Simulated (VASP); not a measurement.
# NiSe2 (Fm-3m) in VASP: further runs

Runs on NiSe2. Level: PBEsol+U. Tasks: single point.

All numbers are computed with VASP 6.6.1; they aren't measurements. Logs are shortened: lines on timing, memory, paths and dates and some standing lists are left out, and cuts for length are marked.

## 1. The crystal as given

Symmetry: Fm-3m, No. 225, cubic system. Conventional cell: a = 5.896 Å, b = 5.896 Å, c = 5.896 Å, α = 90.00°, β = 90.00°, γ = 90.00°. Around Ni (site symmetry m-3m) lie 8 Se at 2.55 Å. Se (site symmetry -43m) has 4 Ni at 2.55 Å as nearest neighbours.

The cell comes from a database or a generator and needn't be the stable form of this composition.

## 2. Single point, PBEsol+U, collinear spin, typed start

Input file INCAR:

```
SYSTEM = NiSe2
PREC = Accurate
ENCUT = 520
EDIFF = 1E-6
ISMEAR = 0
SIGMA = 0.05
LREAL = .FALSE.
LASPH = .TRUE.
NELM = 150
ALGO = Normal
ISIF = 2
LWAVE = .FALSE.
LCHARG = .FALSE.
ISPIN = 2
MAGMOM = 4 0 0
LORBIT = 11
LMAXMIX = 4
LDAU = .TRUE.
LDAUTYPE = 2
LDAUL = 2 -1
LDAUU = 4 0
LDAUJ = 0 0
LDAUPRINT = 1
GGA = PS
NBANDS = 22
```

Input file KPOINTS:

```
Automatic mesh
0
G
  6 6 6
  0 0 0
```

Input file POSCAR:

```
NiSe2
1.0
    0.0000000000      2.9480161900      2.9480161900
    2.9480161900      0.0000000000      2.9480161900
    2.9480161900      2.9480161900      0.0000000000
Ni Se
1 2
Direct
    0.0000000000      0.0000000000      0.0000000000
    0.2500000000      0.2500000000      0.2500000000
    0.7500000000      0.7500000000      0.7500000000
```

Potentials or basis: VASP PAW PBE potentials, release 64 (Ni, Se).

Command:

```
$ cat potpaw_PBE.64/Ni/POTCAR potpaw_PBE.64/Se/POTCAR > POTCAR
$ mpirun -np 1 vasp_std > vasp.out
```

OUTCAR:

```text
SYSTEM = NiSe2
   PREC = Accurate
   ENCUT = 520
   EDIFF = 1E-6
   ISMEAR = 0
   LREAL = .FALSE.
   LASPH = .TRUE.
   NELM = 150
   ISIF = 2
   ISPIN = 2
   LORBIT = 11
   GGA = PS

 ion  position               nearest neighbor table
   1  0.000  0.000  0.000-   3 2.55   3 2.55   3 2.55   2 2.55   2 2.55   2 2.55   3 2.55   2 2.55

   2  0.250  0.250  0.250-   1 2.55   1 2.55   1 2.55   1 2.55
   3  0.750  0.750  0.750-   1 2.55   1 2.55   1 2.55   1 2.55

  LATTYP: Found a face centered cubic cell.
 ALAT       =     5.8960323800

  Lattice vectors:

 A1 = (   0.0000000000,   2.9480161900,   2.9480161900)
 A2 = (   2.9480161900,   0.0000000000,   2.9480161900)
 A3 = (   2.9480161900,   2.9480161900,   0.0000000000)

Analysis of symmetry for initial positions (statically):
=====================================================================
 Subroutine PRICEL returns:
 Original cell was already a primitive cell.

 Routine SETGRP: Setting up the symmetry group for a
 face centered cubic supercell.

 Subroutine GETGRP returns: Found 48 space group operations
 (whereof 48 operations were pure point group operations)
 out of a pool of 48 trial point group operations.

The static configuration has the point symmetry O_h .

Analysis of symmetry for dynamics (positions and initial velocities):
=====================================================================
 Subroutine PRICEL returns:
 Original cell was already a primitive cell.

 Routine SETGRP: Setting up the symmetry group for a
 face centered cubic supercell.

 Subroutine GETGRP returns: Found 48 space group operations
 (whereof 48 operations were pure point group operations)
 out of a pool of 48 trial point group operations.

The dynamic configuration has the point symmetry O_h .

Analysis of structural, dynamic, and magnetic symmetry:
=====================================================================
 Subroutine PRICEL returns:
 Original cell was already a primitive cell.

 Routine SETGRP: Setting up the symmetry group for a
 face centered cubic supercell.

 Subroutine GETGRP returns: Found 48 space group operations
 (whereof 48 operations were pure point group operations)
 out of a pool of 48 trial point group operations.

The overall configuration has the point symmetry O_h .

 Subroutine INISYM returns: Found 48 space group operations
 (whereof 48 operations are pure point group operations),
 and found     1 'primitive' translations

----------------------------------------------------------------------------------------

                                     Primitive cell

  volume of cell :      51.2412

  direct lattice vectors                    reciprocal lattice vectors
     0.000000000  2.948016190  2.948016190    -0.169605581  0.169605581  0.169605581
     2.948016190  0.000000000  2.948016190     0.169605581 -0.169605581  0.169605581
     2.948016190  2.948016190  0.000000000     0.169605581  0.169605581 -0.169605581

  length of vectors
     4.169124478  4.169124478  4.169124478     0.293765484  0.293765484  0.293765484

  position of ions in fractional coordinates (direct lattice)
     0.000000000  0.000000000  0.000000000
     0.250000000  0.250000000  0.250000000
     0.750000000  0.750000000  0.750000000

  ion indices of the primitive-cell ions
   primitive index   ion index
                 1           1
                 2           2
                 3           3

----------------------------------------------------------------------------------------

 KPOINTS: Automatic mesh

Automatic generation of k-mesh.
 Grid dimensions read from file:
 generate k-points for:    6    6    6

 Generating k-lattice:

  Cartesian coordinates                     Fractional coordinates (reciprocal lattice)
    -0.028267597  0.028267597  0.028267597     0.166666667  0.000000000  0.000000000
     0.028267597 -0.028267597  0.028267597     0.000000000  0.166666667  0.000000000
     0.028267597  0.028267597 -0.028267597     0.000000000  0.000000000  0.166666667

  Length of vectors
     0.048960914  0.048960914  0.048960914

  Shift w.r.t. Gamma in fractional coordinates (k-lattice)
     0.000000000  0.000000000  0.000000000

 Subroutine IBZKPT returns following result:
 ===========================================

 Found     16 irreducible k-points:

 Following reciprocal coordinates:
            Coordinates               Weight
  0.000000  0.000000  0.000000      1.000000
  0.166667  0.000000  0.000000      8.000000
  0.333333  0.000000  0.000000      8.000000
  0.500000  0.000000  0.000000      4.000000
  0.166667  0.166667  0.000000      6.000000
  0.333333  0.166667  0.000000     24.000000
[... 8 lines left out ...]
 -0.333333  0.333333  0.166667     24.000000
 -0.333333  0.500000  0.166667     12.000000
   k-points           NKPTS =     16   k-points in BZ     NKDIM =     16   number of bands    NBANDS=     22
   number of dos      NEDOS =    301   number of ions     NIONS =      3
   total plane-waves  NPLWV =  32768
   dimension x,y,z NGX =    32 NGY =   32 NGZ =   32
   dimension x,y,z NGXF=    64 NGYF=   64 NGZF=   64
   ions per type =               1   2
   NGX,Y,Z   is equivalent  to a cutoff of  12.76, 12.76, 12.76 a.u.
   NGXF,Y,Z  is equivalent  to a cutoff of  25.52, 25.52, 25.52 a.u.
 SYSTEM =  NiSe2
   PREC   = accura    normal or accurate (medium, high low for compatibility)
   ISTART =      0    job   : 0-new  1-cont  2-samecut
   ICHARG =      2    charge: 1-file 2-atom 10-const
   ISPIN  =      2    spin polarized calculation?
   LNONCOLLINEAR =      F non collinear calculations
   LSORBIT =      F    spin-orbit coupling
   LASPH  =      T    aspherical Exc in radial PAW
   ENCUT  =  520.0 eV  38.22 Ry    6.18 a.u.   7.75  7.75  7.75*2*pi/ulx,y,z
   NELM   =    150;   NELMIN=  2; NELMDL= -5     # of ELM steps
   EDIFF  = 0.1E-05   stopping-criterion for ELM
   LREAL  =      F    real-space projection
   EDIFFG = 0.1E-04   stopping-criterion for IOM
   NSW    =      0    number of steps for IOM
   IBRION =     -1    ionic relax: 0-MD 1-quasi-New 2-CG
   NFREE  =      0    steps in history (QN), initial steepest desc. (CG)
   ISIF   =      2    stress and relaxation
   ISYM   =      2    0-nonsym 1-usesym 2-fastsym
   POTIM  = 0.5000    time-step for ionic-motion
   TEBEG  =    0.0;   TEEND  =   0.0 temperature during run
   PSTRESS=    0.0 pullay stress
   NELECT =      22.0000    total number of electrons
   NUPDOWN=      -1.0000    fix difference up-down
   EMIN   =  10.00;   EMAX   =-10.00  energy-range for DOS
   EFERMI =   0.00;   METHOD = LEGACY
   ISMEAR =     0;   SIGMA  =   0.05  broadening in eV -4-tet -1-fermi 0-gaus
   EFERMI_NEDOS =   21; number of points for ismear=-14 and -15
   IALGO  =     38    algorithm
   IMIX   =      4    mixing-type and parameters
     AMIX     =   0.40;   BMIX     =  1.00
     AMIX_MAG =   1.60;   BMIX_MAG =  1.00
  volume/ion in A,a.u.               =      17.08       115.26
  Fermi-wavevector in a.u.,A,eV,Ry     =   1.235025  2.333859 20.752797  1.525288
  Thomas-Fermi vector in A             =   2.369692
   LORBIT       =     11    0 simple, 1 ext, 2 COOP (PROOUT), +10 PAW based schemes
 LDA+U is selected, type is set to LDAUTYPE =  2
   angular momentum for each species LDAUL =     2   -1
   U (eV)           for each species LDAUU =   4.0  0.0
   J (eV)           for each species LDAUJ =   0.0  0.0
   GGA     = PS    functional components
   LHFCALC =     F    Hartree Fock is set to
   AEXX    =    0.0000 exact exchange contribution
   IVDW    =     0    specifies the selected vdW correction
   LEPSILON=     F    determine dielectric tensor
   LRPA    =     F    only Hartree local field effects (RPA)
 spin polarized calculation
 Gauss-broadening in eV      SIGMA  =   0.05
  energy-cutoff  :      520.00
  volume of cell :       51.24
 maximum number of plane-waves:      1411
   NGX = 15   NGY = 15   NGZ = 15

atom =   1  type =  1  l = 2

 onsite density matrix

spin component  1

  0.9152 -0.0000 -0.0000 -0.0000 -0.0000
 -0.0000  0.9152  0.0000 -0.0000 -0.0000
 -0.0000  0.0000  0.9344 -0.0000  0.0000
 -0.0000 -0.0000 -0.0000  0.9152 -0.0000
 -0.0000 -0.0000  0.0000 -0.0000  0.9344

spin component  2

  0.7288  0.0000 -0.0000 -0.0000  0.0000
  0.0000  0.7288 -0.0000  0.0000  0.0000
 -0.0000 -0.0000  0.9147  0.0000  0.0000
 -0.0000  0.0000  0.0000  0.7288 -0.0000
  0.0000  0.0000  0.0000 -0.0000  0.9147

 occupancies and eigenvectors

  o =  0.7288  v =  0.0000  0.0000  0.0000  0.0000  0.0000  0.0000 -0.9358 -0.0000 -0.3524 -0.0000      0.0000  0.0000  0.0000  0.0000  0.0000  0.0000  0.0000  0.0000  0.0000  0.0000
  o =  0.7288  v =  0.0000  0.0000  0.0000  0.0000  0.0000  0.0000 -0.3524  0.0000  0.9358  0.0000      0.0000  0.0000  0.0000  0.0000  0.0000  0.0000  0.0000  0.0000  0.0000  0.0000
  o =  0.7288  v =  0.0000  0.0000  0.0000  0.0000  0.0000  1.0000  0.0000  0.0000  0.0000  0.0000      0.0000  0.0000  0.0000  0.0000  0.0000  0.0000  0.0000  0.0000  0.0000  0.0000
  o =  0.9147  v =  0.0000  0.0000  0.0000  0.0000  0.0000  0.0000 -0.0000  0.9426 -0.0000 -0.3340      0.0000  0.0000  0.0000  0.0000  0.0000  0.0000  0.0000  0.0000  0.0000  0.0000
  o =  0.9147  v =  0.0000  0.0000  0.0000  0.0000  0.0000  0.0000 -0.0000  0.3340 -0.0000  0.9426      0.0000  0.0000  0.0000  0.0000  0.0000  0.0000  0.0000  0.0000  0.0000  0.0000
  o =  0.9152  v =  1.0000  0.0000  0.0000  0.0000  0.0000  0.0000  0.0000  0.0000  0.0000  0.0000      0.0000  0.0000  0.0000  0.0000  0.0000  0.0000  0.0000  0.0000  0.0000  0.0000
  o =  0.9152  v =  0.0000 -0.9745 -0.0000 -0.2242 -0.0000  0.0000  0.0000  0.0000  0.0000  0.0000      0.0000  0.0000  0.0000  0.0000  0.0000  0.0000  0.0000  0.0000  0.0000  0.0000
  o =  0.9152  v =  0.0000 -0.2242 -0.0000  0.9745  0.0000  0.0000  0.0000  0.0000  0.0000  0.0000      0.0000  0.0000  0.0000  0.0000  0.0000  0.0000  0.0000  0.0000  0.0000  0.0000
  o =  0.9344  v =  0.0000  0.0000 -0.8698 -0.0000  0.4934  0.0000  0.0000  0.0000  0.0000  0.0000      0.0000  0.0000  0.0000  0.0000  0.0000  0.0000  0.0000  0.0000  0.0000  0.0000
  o =  0.9344  v =  0.0000  0.0000 -0.4934  0.0000 -0.8698  0.0000  0.0000  0.0000  0.0000  0.0000      0.0000  0.0000  0.0000  0.0000  0.0000  0.0000  0.0000  0.0000  0.0000  0.0000

 number of electron      22.0000008 magnetization       0.7288194

 Free energy of the ion-electron system (eV)
  ---------------------------------------------------
  ext. energy  EPLUGINS =         0.00000000
  ---------------------------------------------------
  free energy    TOTEN  =       -11.44657190 eV

  energy without entropy =      -11.44436409  energy(sigma->0) =      -11.44546800

 E-fermi :   6.7961     XC(G=0): -11.1357

 val. band max:        6.7814581225   @ k =   0.1667   0.0000   0.0000
 cond. band min:       6.8032092610   @ k =   0.3333   0.1667   0.0000
 fundamental gap:      0.0217511386
 Fermi energy:         6.7961142955

 spin component 1

 k-point     1 :       0.0000    0.0000    0.0000
  band No.  band energies     occupation
      1      -9.6860      1.00000
      2      -4.3247      1.00000
      3       0.9092      1.00000
      4       0.9092      1.00000
      5       0.9092      1.00000
      6       3.5892      1.00000
[... 373 lines left out ...]
      5       1.7933      1.00000
      6       2.8879      1.00000
[... 14 lines left out ...]
     21      19.6000      0.00000
     22      20.1711      0.00000
 Fermi energy:         6.7961142955

 spin component 2

 k-point     1 :       0.0000    0.0000    0.0000
  band No.  band energies     occupation
      1      -9.6273      1.00000
      2      -4.2589      1.00000
      3       1.3777      1.00000
      4       1.3777      1.00000
      5       1.3777      1.00000
      6       4.0368      1.00000
[... 374 lines left out ...]
      6       3.8121      1.00000
[... 14 lines left out ...]
     21      19.7682      0.00000
     22      20.2464      0.00000

------------------------ aborting loop because EDIFF is reached ----------------------------------------

  FORCE on cell =-STRESS in cart. coord.  units (eV):
  Direction    XX          YY          ZZ          XY          YZ          ZX
  --------------------------------------------------------------------------------------
  -------------------------------------------------------------------------------------
  Total        0.2969953      0.2969953      0.2969953      0.0000000      0.0000000      0.0000000
  in kB        9.2862531      9.2862531      9.2862531      0.0000000      0.0000000      0.0000000
  external PRESSURE =       9.2862531 kB  Pullay stress =       0.0000000 kB

 VOLUME and BASIS-vectors are now :
 -----------------------------------------------------------------------------
  energy-cutoff  :      520.00
  volume of cell :       51.24
      direct lattice vectors                 reciprocal lattice vectors
     0.000000000  2.948016190  2.948016190    -0.169605581  0.169605581  0.169605581
     2.948016190  0.000000000  2.948016190     0.169605581 -0.169605581  0.169605581
     2.948016190  2.948016190  0.000000000     0.169605581  0.169605581 -0.169605581

 POSITION                                       TOTAL-FORCE (eV/Angst)
 -----------------------------------------------------------------------------------
      0.00000      0.00000      0.00000         0.000000     -0.000000      0.000000
      1.47401      1.47401      1.47401        -0.000000     -0.000000     -0.000000
      4.42202      4.42202      4.42202         0.000000      0.000000      0.000000
 -----------------------------------------------------------------------------------
    total drift:                                0.000000     -0.000000      0.000000

  FREE ENERGIE OF THE ION-ELECTRON SYSTEM (eV)
  ---------------------------------------------------
  free  energy   TOTEN  =       -11.4465719037 eV

  energy  without entropy=      -11.4443640928  energy(sigma->0) =      -11.44546800

 total charge

# of ion       s       p       d       tot
------------------------------------------
    1        0.356   0.417   8.599   9.371
    2        1.539   2.120   0.069   3.728
    3        1.539   2.120   0.069   3.728
--------------------------------------------------
tot          3.433   4.657   8.737  16.827

 magnetization (x)

# of ion       s       p       d       tot
------------------------------------------
    1       -0.002  -0.005   0.600   0.593
    2        0.001   0.049  -0.000   0.051
    3        0.001   0.049  -0.000   0.051
--------------------------------------------------
tot          0.001   0.094   0.600   0.694
```

Run time: 19 s. Hardware: 1 thread of Intel Xeon 6975P-C (Granite Rapids), shared host; peak memory 0.21 GiB.

What came out:

```
Free energy                                           : -11.4466 eV
Pressure                                              : 0.9 GPa
Band gap on the k mesh                                : none (metal or under the smearing width)
Net moment                                            : 0.73 μB per cell
Site moments                                          : Ni +0.59; Se +0.05 μB
Valence electrons inside the program's atomic spheres : Ni 9.37; Se 3.73
```

Eigenvalues of the final occupation matrices:
| site | spin | trace | eigenvalues |
| --- | --- | --- | --- |
| site 1 d | 1 | 4.61 | 0.92 0.92 0.92 0.93 0.93 |
| site 1 d | 2 | 4.02 | 0.73 0.73 0.73 0.91 0.91 |

Caveat: the PAW data sets were made with another functional, which shifts forces and pressure a little; the moment fell far below its start of 4 μB, so a state of higher moment may lie lower in energy; a cell with one magnetic atom can't hold antiferromagnetic order, which such compounds often take. The state reached can hang on the start; a lower one may exist.

## 3. Single point, PBEsol+U, collinear spin, twin_end start

Input file INCAR:

```
ALGO = Normal
EDIFF = 1E-6
ENCUT = 520
GGA = PS
ISIF = 2
ISMEAR = 0
ISPIN = 2
LASPH = True
LCHARG = True
LDAU = True
LDAUJ = 0 0
LDAUL = 2 -1
LDAUPRINT = 1
LDAUTYPE = 2
LDAUU = 4 0
LELF = True
LMAXMIX = 4
LORBIT = 11
LREAL = False
LVHAR = True
LWAVE = False
MAGMOM = 0.54 0.06 0.06
NBANDS = 22
NELM = 150
PREC = Accurate
SIGMA = 0.05
```

Input file KPOINTS:

```
k-points
0
Gamma
  6 6 6
```

POSCAR is that of step 2.

Potentials or basis: VASP PAW PBE potentials, release 64 (Ni, Se).

Command:

```
$ cat potpaw_PBE.64/Ni/POTCAR potpaw_PBE.64/Se/POTCAR > POTCAR
$ mpirun -np 1 vasp_std > vasp.out
```

It took 18 s on 1 thread of Intel Xeon 6975P-C (Granite Rapids), shared host; peak memory 0.21 GiB.

Results (log left out):

* Free energy: -11.4466 eV
* Pressure: 0.9 GPa
* Band gap on the k mesh: none (metal or under the smearing width)
* Net moment: 0.73 μB per cell
* Site moments: Ni +0.59; Se +0.05 μB
* Valence electrons inside the program's atomic spheres: Ni 9.37; Se 3.73

Levels at points of the mesh, in eV from the Fermi level:
Spin up:
```
           k point  band 7  band 8  band 9  band 10  band 11  band 12  band 13  band 14  band 15  band 16
(0.00, 0.00, 0.00)   -3.21   -0.95   -0.95    -0.95    -0.35    -0.35    -0.35     3.46     3.46     3.46
(0.50, 0.00, 0.00)   -3.50   -3.17   -3.16    -3.16    -2.28    -0.63    -0.63     6.61     7.36     7.97
(0.50, 0.50, 0.00)   -3.72   -3.10   -3.01    -2.61     1.62     1.90     1.90     2.22     7.98     8.26
```
Spin down:
```tsv
k point	band 9	band 10	band 11	band 12	band 13	band 14
(0.00, 0.00, 0.00)	-0.30	-0.30	0.16	0.16	0.16	3.50
(0.50, 0.00, 0.00)	-2.47	-2.47	-1.06	0.18	0.18	6.72
(0.50, 0.50, 0.00)	-2.53	-1.18	1.77	2.23	2.23	2.29
```

Eigenvalues of the final occupation matrices:
```tsv
site	spin	trace	eigenvalues
site 1 d	1	4.61	0.92 0.92 0.92 0.93 0.93
site 1 d	2	4.02	0.73 0.73 0.73 0.91 0.91
```

Caveat: the PAW data sets were made with another functional, which shifts forces and pressure a little; a cell with one magnetic atom can't hold antiferromagnetic order, which such compounds often take.
